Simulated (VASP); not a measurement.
Output of a VASP run:

File OSZICAR:
```
       N       E                     dE             d eps       ncg     rms          rms(c)
DAV:   1     0.147442765037E+03    0.14744E+03   -0.10069E+04  3128   0.158E+03
DAV:   2    -0.169997405594E+02   -0.16444E+03   -0.15928E+03  3348   0.429E+02
DAV:   3    -0.245033931111E+02   -0.75037E+01   -0.73577E+01  3358   0.925E+01
DAV:   4    -0.246127909351E+02   -0.10940E+00   -0.10927E+00  3590   0.107E+01
DAV:   5    -0.246140606390E+02   -0.12697E-02   -0.12696E-02  3505   0.106E+00    0.316E+01
DAV:   6    -0.203597430389E+02    0.42543E+01   -0.31993E+01  3928   0.736E+01    0.958E+00
DAV:   7    -0.194252887715E+02    0.93445E+00   -0.78587E+00  3595   0.363E+01    0.103E+01
DAV:   8    -0.193159210224E+02    0.10937E+00   -0.83730E-01  3326   0.140E+01    0.146E+00
DAV:   9    -0.192872058309E+02    0.28715E-01   -0.78409E-02  3626   0.427E+00    0.321E-01
DAV:  10    -0.192866745956E+02    0.53124E-03   -0.55591E-03  3260   0.937E-01    0.302E-01
DAV:  11    -0.192864670846E+02    0.20751E-03   -0.10727E-03  3190   0.447E-01    0.921E-02
DAV:  12    -0.192864795202E+02   -0.12436E-04   -0.25872E-04  3165   0.210E-01    0.863E-02
DAV:  13    -0.192864609987E+02    0.18522E-04   -0.68691E-05  3155   0.107E-01    0.532E-03
DAV:  14    -0.192864610287E+02   -0.29992E-07   -0.70837E-07  3560   0.103E-02
   1 F= -.20232550E+02 E0= -.20232149E+02  d E =-.120394E-02
```

File OUTCAR:
```
------------------------ aborting loop because EDIFF is reached ----------------------------------------
 Edisp (eV)   -0.94609
  FORCE on cell =-STRESS in cart. coord.  units (eV):
  Direction    XX          YY          ZZ          XY          YZ          ZX
  --------------------------------------------------------------------------------------
  Total      -0.00734    -0.00734    -0.00734     0.00000    -0.00000     0.00000
  in kB      -0.69140    -0.69140    -0.69140     0.00000    -0.00000     0.00000
  external pressure =       -0.69 kB  Pullay stress =        0.00 kB
  volume of cell :       17.01
      direct lattice vectors                 reciprocal lattice vectors
     0.000000000  2.041036036  2.041036036    -0.244973627  0.244973627  0.244973627
     2.041036036  0.000000000  2.041036036     0.244973627 -0.244973627  0.244973627
     2.041036036  2.041036036  0.000000000     0.244973627  0.244973627 -0.244973627
  FREE ENERGIE OF THE ION-ELECTRON SYSTEM (eV)
  ---------------------------------------------------
  free  energy   TOTEN  =       -20.2325504758 eV

  energy  without entropy=      -20.2313465394  energy(sigma->0) =      -20.23214916
```
(Selected blocks of OUTCAR.)

**POSCAR**
```
VN
1
    0.0000000000     2.0410360360     2.0410360360
    2.0410360360     0.0000000000     2.0410360360
    2.0410360360     2.0410360360     0.0000000000
V N
1 1
Direct
  0.0000000000   0.0000000000   0.0000000000
  0.5000000000   0.5000000000   0.5000000000
```

Task: Write an INCAR and KPOINTS that could have produced this output.

Result: This is not unique; one that fits is the input of the run itself, PBE GGA with D3 dispersion (Becke-Johnson damping), plane waves, VASP's PBE PAW potentials (set 64).

**INCAR**
```
LCHARG = F
LREAL = F   # projection in real space or not
ISIF = 2   # forces and stress, cell fixed
LWAVE = F
SYSTEM = VN
EDIFF = 1E-7
IVDW = 12
LMAXMIX = 4   # l cut-off of mixed one-centre charges
ENCUT = 520
LASPH = T
SIGMA = 0.1   # width (eV)
PREC = Accurate
ISMEAR = 1   # Methfessel-Paxton
ALGO = Normal
NELM = 100   # most electronic steps
GGA = PE   # PBE
```

### KPOINTS
```
Automatic mesh
0
Gamma
15 15 15
0 0 0
```

POTCAR, in this order: V_sv N (PBE.64 set). Program: vasp_std.

The compound is VN in the rock salt structure, which distorts at low temperature. It was relaxed first. The run is not spin-polarised, so no magnetic state was tried. VASP warned that the highest band is occupied, so more bands are needed.
